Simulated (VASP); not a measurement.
These are modified Becke-Johnson potential (mBJ) with spin-orbit coupling, VASP's PBE PAW potentials (set 64) (plane waves; VASP) values and carry that method's errors.

Input for VASP

POSCAR:
```
Sn
1
    4.6500697768     0.0000000000     0.0000000000
    0.0000000000     4.6500697768     0.0000000000
    0.0000000000     0.0000000000     6.4535873911
Sn
4
Direct
  0.0000000000   0.0000000000   0.0000000000
  0.5000000000   0.0000000000   0.2500000000
  0.5000000000   0.5000000000   0.5000000000
  0.0000000000   0.5000000000   0.7500000000
```

### KPOINTS
```
Regular mesh
0
gamma
5 5 4
```

### KPOINTS_OPT
```
k-points along high-symmetry lines
15
Line-mode
Reciprocal
  0.000000   0.000000   0.000000 ! GAMMA
  0.500000   0.500000   0.000000 ! S

  0.000000   0.000000   0.000000 ! GAMMA
  0.000000   0.000000   0.500000 ! Z

  0.000000   0.000000   0.000000 ! GAMMA
  0.500000   0.000000   0.000000 ! X

  0.000000   0.000000   0.000000 ! GAMMA
  0.000000   0.500000   0.000000 ! Y

  0.000000   0.000000   0.000000 ! GAMMA
  0.500000   0.000000   0.500000 ! U

  0.000000   0.000000   0.000000 ! GAMMA
  0.000000   0.500000   0.500000 ! T

  0.500000   0.500000   0.000000 ! S
  0.500000   0.500000   0.500000 ! R

  0.000000   0.000000   0.500000 ! Z
  0.500000   0.500000   0.500000 ! R
```

INCAR:
```
NELM = 200
PREC = Accurate
LWAVE = .False.
LREAL = .False.
LSORBIT = .True.
LMIXTAU = .True.
ENCUT = 400   # plane-wave cut-off (eV)
SYSTEM = Sn
EDIFF = 1E-6   # SCF stop (eV)
LORBIT = 11
GGA_COMPAT = .False.
LMAXMIX = 4
LCHARG = .False.
METAGGA = MBJ
LASPH = .True.   # aspherical one-centre terms
ISIF = 0
SIGMA = 0.05   # width (eV)
MAGMOM = 0 0 0 0 0 0 0 0 0 0 0 0
ALGO = Normal
ISMEAR = 0
```

POTCAR, in this order: Sn_d (PBE.64 set). Program: vasp_ncl.

The run wrote:

### OUTCAR
```
 ion  position               nearest neighbor table
   1  0.000  0.000  0.000-   2 2.83   4 2.83   4 2.83   2 2.83
   2  0.500  0.000  0.250-   1 2.83   3 2.83   3 2.83   1 2.83
   3  0.500  0.500  0.500-   2 2.83   4 2.83   2 2.83   4 2.83
   4  0.000  0.500  0.750-   1 2.83   3 2.83   1 2.83   3 2.83
  LATTYP: Found a simple tetragonal cell.
 ALAT       =     4.6500697768
 C/A-ratio  =     1.3878474304
 Subroutine PRICEL returns following result:
  LATTYP: Found a body centered tetragonal cell.
 ALAT       =     4.6500697768
 C/A-ratio  =     1.3878474304
 Subroutine GETGRP returns: Found 16 space group operations
The static configuration has the point symmetry D_2d.
 The point group associated with its full space group is D_4h.
The dynamic configuration has the point symmetry D_2d.
The overall configuration has the point symmetry D_2d.
 Subroutine INISYM returns: Found 16 space group operations
 Subroutine IBZKPT returns following result:
 Found     18 irreducible k-points:

 Following reciprocal coordinates:
            Coordinates               Weight
  0.000000  0.000000  0.000000      1.000000
  0.200000  0.000000  0.000000      4.000000
  0.400000  0.000000  0.000000      4.000000
  0.200000  0.200000  0.000000      4.000000
  0.400000  0.200000  0.000000      8.000000
  0.400000  0.400000  0.000000      4.000000
  0.000000  0.000000  0.250000      2.000000
  0.200000  0.000000  0.250000      8.000000
  0.400000  0.000000  0.250000      8.000000
  0.200000  0.200000  0.250000      8.000000
  0.400000  0.200000  0.250000     16.000000
  0.400000  0.400000  0.250000      8.000000
  0.000000  0.000000  0.500000      1.000000
  0.200000  0.000000  0.500000      4.000000
  0.400000  0.000000  0.500000      4.000000
  0.200000  0.200000  0.500000      4.000000
  0.400000  0.200000  0.500000      8.000000
...
```

OSZICAR:
```
       N       E                     dE             d eps       ncg     rms          rms(c)
DAV:   1     0.177925939988E+04    0.17793E+04   -0.23496E+04  2482   0.210E+03
DAV:   2     0.127214040211E+04   -0.50712E+03   -0.49664E+03  2376   0.596E+02
DAV:   3     0.117994265191E+04   -0.92198E+02   -0.89196E+02  2676   0.221E+02
DAV:   4     0.117435754981E+04   -0.55851E+01   -0.55429E+01  2674   0.627E+01
DAV:   5     0.117411284822E+04   -0.24470E+00   -0.24445E+00  3462   0.115E+01    0.856E+00
DAV:   6     0.117474335327E+04    0.63051E+00   -0.95749E+00  2458   0.250E+01    0.526E+00
DAV:   7     0.117336195885E+04   -0.13814E+01   -0.59795E+01  2640   0.529E+01    0.415E+00
DAV:   8     0.117641829733E+04    0.30563E+01   -0.20882E+01  2400   0.325E+01    0.106E+00
DAV:   9     0.117526427640E+04   -0.11540E+01   -0.41627E+00  2522   0.699E+00    0.136E+00
DAV:  10     0.117512364957E+04   -0.14063E+00   -0.24417E-01  2654   0.228E+00    0.171E+00
DAV:  11     0.117462932518E+04   -0.49432E+00   -0.29050E-01  2478   0.178E+00    0.214E+00
DAV:  12     0.117537186400E+04    0.74254E+00   -0.14449E+01  2554   0.193E+01    0.318E+00
DAV:  13     0.117576529668E+04    0.39343E+00   -0.40257E+00  2530   0.753E+00    0.279E+00
DAV:  14     0.117592720678E+04    0.16191E+00   -0.18316E-01  2504   0.153E+00    0.291E+00
DAV:  15     0.117604312128E+04    0.11591E+00   -0.22382E-02  2552   0.699E-01    0.318E+00
DAV:  16     0.117605530667E+04    0.12185E-01   -0.15498E-02  2474   0.569E-01    0.330E+00
DAV:  17     0.117606501111E+04    0.97044E-02   -0.53096E-02  2552   0.869E-01    0.356E+00
DAV:  18     0.117601085815E+04   -0.54153E-01   -0.22753E-02  2506   0.100E+00    0.395E+00
DAV:  19     0.117644411377E+04    0.43326E+00   -0.42805E-02  2556   0.196E+00    0.208E+00
DAV:  20     0.117671742471E+04    0.27331E+00   -0.12575E-01  2550   0.144E+00    0.156E+00
DAV:  21     0.117639483181E+04   -0.32259E+00   -0.11687E-01  2718   0.371E+00    0.159E+00
DAV:  22     0.117636561909E+04   -0.29213E-01   -0.21363E-02  2414   0.678E-01    0.121E+00
DAV:  23     0.117632148913E+04   -0.44130E-01   -0.98546E-02  2554   0.266E+00    0.453E-01
DAV:  24     0.117632291179E+04    0.14227E-02   -0.11963E-02  2540   0.103E+00    0.242E-01
DAV:  25     0.117629472320E+04   -0.28189E-01   -0.91428E-03  2628   0.852E-01    0.699E-02
DAV:  26     0.117627305561E+04   -0.21668E-01   -0.57695E-03  2510   0.496E-01    0.767E-02
DAV:  27     0.117627186688E+04   -0.11887E-02   -0.87115E-04  2768   0.231E-01    0.525E-02
DAV:  28     0.117626615475E+04   -0.57121E-02   -0.14583E-04  2614   0.119E-01    0.418E-02
DAV:  29     0.117626858890E+04    0.24342E-02   -0.16825E-05  2460   0.201E-02    0.457E-02
DAV:  30     0.117627233722E+04    0.37483E-02   -0.10248E-04  2568   0.692E-02    0.314E-02
DAV:  31     0.117626642980E+04   -0.59074E-02   -0.13248E-04  2522   0.987E-02    0.135E-02
DAV:  32     0.117626630730E+04   -0.12250E-03   -0.19159E-05  2776   0.283E-02    0.101E-02
DAV:  33     0.117626634995E+04    0.42647E-04   -0.40833E-06  1726   0.161E-02    0.997E-03
DAV:  34     0.117626595023E+04   -0.39972E-03   -0.61369E-06  1868   0.128E-02    0.569E-03
DAV:  35     0.117626436219E+04   -0.15880E-02   -0.81631E-06  1766   0.187E-02    0.294E-03
DAV:  36     0.117626364340E+04   -0.71880E-03   -0.11177E-06  1712   0.965E-03    0.257E-03
DAV:  37     0.117626396041E+04    0.31701E-03   -0.55623E-07  1468   0.431E-03    0.124E-03
DAV:  38     0.117626420230E+04    0.24189E-03   -0.26159E-07  1312   0.241E-03    0.476E-04
DAV:  39     0.117626425480E+04    0.52504E-04   -0.11951E-07  1236   0.133E-03    0.387E-04
DAV:  40     0.117626420653E+04   -0.48269E-04   -0.27089E-08  1216   0.917E-04    0.221E-04
DAV:  41     0.117626413975E+04   -0.66779E-04   -0.18324E-08  1212   0.111E-03    0.169E-04
DAV:  42     0.117626416578E+04    0.26028E-04   -0.69725E-09  1212   0.712E-04    0.193E-04
DAV:  43     0.117626413506E+04   -0.30719E-04   -0.44933E-09  1212   0.442E-04    0.725E-05
DAV:  44     0.117626412246E+04   -0.12599E-04   -0.26264E-09  1212   0.320E-04    0.208E-05
DAV:  45     0.117626411429E+04   -0.81752E-05   -0.17424E-09  1212   0.238E-04    0.402E-05
DAV:  46     0.117626411649E+04    0.22026E-05   -0.10023E-09  1212   0.166E-04    0.376E-05
DAV:  47     0.117626412713E+04    0.10639E-04   -0.72797E-10  1212   0.168E-04    0.202E-05
DAV:  48     0.117626412850E+04    0.13671E-05   -0.43010E-10  1212   0.123E-04    0.237E-05
DAV:  49     0.117626413198E+04    0.34824E-05   -0.25789E-10  1212   0.925E-05    0.197E-05
DAV:  50     0.117626413607E+04    0.40920E-05   -0.14909E-10  1206   0.708E-05    0.142E-05
DAV:  51     0.117626414631E+04    0.10234E-04   -0.11363E-10  1206   0.639E-05    0.434E-06
DAV:  52     0.117626414670E+04    0.39311E-06   -0.60242E-11  1206   0.488E-05
   1 F= 0.11762641E+04 E0= 0.11762643E+04  d E =-.232794E-03  mag=    -0.0000    -0.0000    -0.0000
       N       E                     dE             ncg
       N       E                     dE             ncg
       N       E                     dE             ncg
       N       E                     dE             ncg
       N       E                     dE             ncg
       N       E                     dE             ncg
       N       E                     dE             ncg
```

OUTCAR:
```
------------------------ aborting loop because EDIFF is reached ----------------------------------------
  volume of cell :      139.55
      direct lattice vectors                 reciprocal lattice vectors
     4.650069777  0.000000000  0.000000000     0.215050536  0.000000000  0.000000000
     0.000000000  4.650069777  0.000000000     0.000000000  0.215050536  0.000000000
     0.000000000  0.000000000  6.453587391     0.000000000  0.000000000  0.154952577
 POSITION                                       TOTAL-FORCE (eV/Angst)
 -----------------------------------------------------------------------------------
      0.00000      0.00000      0.00000         0.000000     -0.000000      0.000000
      2.32503      0.00000      1.61340        -0.000000     -0.000000     -0.000000
      2.32503      2.32503      3.22679         0.000000      0.000000      0.000000
      0.00000      2.32503      4.84019        -0.000000      0.000000      0.000000
 -----------------------------------------------------------------------------------
    total drift:                                0.000000      0.000000      0.000000
  FREE ENERGIE OF THE ION-ELECTRON SYSTEM (eV)
  ---------------------------------------------------
  free  energy   TOTEN  =      1176.2641467004 eV

  energy  without entropy=     1176.2643794941  energy(sigma->0) =     1176.26426310

     CMBJ =    1.0000

     CMBJA=   -0.0120

     CMBJB=    1.0230

     CMBJE=    0.5000

    CMBJ =    1.1955

 total charge

# of ion       s       p       d       tot
------------------------------------------
    1        1.032   1.231   9.966  12.229
    2        1.032   1.231   9.966  12.229
    3        1.032   1.231   9.966  12.229
    4        1.032   1.231   9.966  12.229
--------------------------------------------------
tot          4.127   4.926  39.865  48.918

 magnetization (x)

# of ion       s       p       d       tot
------------------------------------------
    1       -0.000  -0.000   0.000  -0.000
    2       -0.000   0.000   0.000   0.000
    3       -0.000  -0.000  -0.000  -0.000
    4       -0.000   0.000   0.000   0.000
--------------------------------------------------
tot         -0.000  -0.000   0.000  -0.000

 magnetization (y)

# of ion       s       p       d       tot
------------------------------------------
    1       -0.000  -0.000   0.000  -0.000
    2       -0.000  -0.000   0.000  -0.000
    3       -0.000  -0.000   0.000  -0.000
    4       -0.000  -0.000   0.000  -0.000
--------------------------------------------------
tot         -0.000  -0.000   0.000  -0.000

 magnetization (z)

# of ion       s       p       d       tot
------------------------------------------
    1        0.000  -0.000   0.000  -0.000
    2        0.000  -0.000   0.000  -0.000
    3       -0.000  -0.000   0.000  -0.000
    4        0.000  -0.000   0.000  -0.000
--------------------------------------------------
tot          0.000  -0.000   0.000  -0.000

 Ion:    1  E_soc:     -0.1083766

 Ion:    2  E_soc:     -0.1083766

 Ion:    3  E_soc:     -0.1083766

 Ion:    4  E_soc:     -0.1083766
```
(Selected blocks of OUTCAR.)

**OUTCAR**
```
 val. band max:        5.6045471621   @ k =   0.0000   0.0000   0.0000

 cond. band min:       5.6986342299   @ k =   0.0000   0.0000   0.0000


 Fermi energy:         5.6515906960

 k-point     1 :       0.0000    0.0000    0.0000
  band No.  band energies     occupation
      1     -17.2192      1.00000
      2     -17.2192      1.00000
      3     -17.2159      1.00000
      4     -17.2159      1.00000
      5     -17.2087      1.00000
      6     -17.2087      1.00000
      7     -17.2087      1.00000
      8     -17.2087      1.00000
      9     -17.1219      1.00000
     10     -17.1219      1.00000
     11     -17.1219      1.00000
     12     -17.1219      1.00000
     13     -17.1213      1.00000
     14     -17.1213      1.00000
     15     -17.1127      1.00000
     16     -17.1127      1.00000
     17     -16.3074      1.00000
     18     -16.3074      1.00000
     19     -16.1967      1.00000
     20     -16.1967      1.00000
     21     -16.1967      1.00000
     22     -16.1967      1.00000
     23     -16.1022      1.00000
     24     -16.1022      1.00000
     25     -16.1022      1.00000
     26     -16.1022      1.00000
     27     -16.1003      1.00000
     28     -16.1003      1.00000
     29     -16.0919      1.00000
     30     -16.0919      1.00000
     31     -16.0515      1.00000
     32     -16.0515      1.00000
     33     -16.0397      1.00000
     34     -16.0397      1.00000
     35     -15.9676      1.00000
     36     -15.9676      1.00000
     37     -15.9676      1.00000
     38     -15.9676      1.00000
     39     -15.9516      1.00000
     40     -15.9516      1.00000
     41      -4.9601      1.00000
     42      -4.9601      1.00000
     43      -1.8897      1.00000
     44      -1.8897      1.00000
     45      -1.8897      1.00000
     46      -1.8897      1.00000
     47       2.9602      1.00000
     48       2.9602      1.00000
     49       2.9602      1.00000
     50       2.9602      1.00000
     51       5.0203      1.00000
...
```

mBJ is a potential without an energy functional, so only the levels count. The band edges printed above are those of the 5 × 5 × 4 mesh alone, which misses the true ones: with the high-symmetry lines included, the gap is only 0.027 eV, from a valence-band top slightly off Γ to a conduction-band minimum at U.

The compound is Sn in the diamond structure, grey tin, stable below 13 °C. This cell is a film stretched in its plane and shortened along c, so its c/a of 1.388 lies below that of the unstrained cubic crystal.
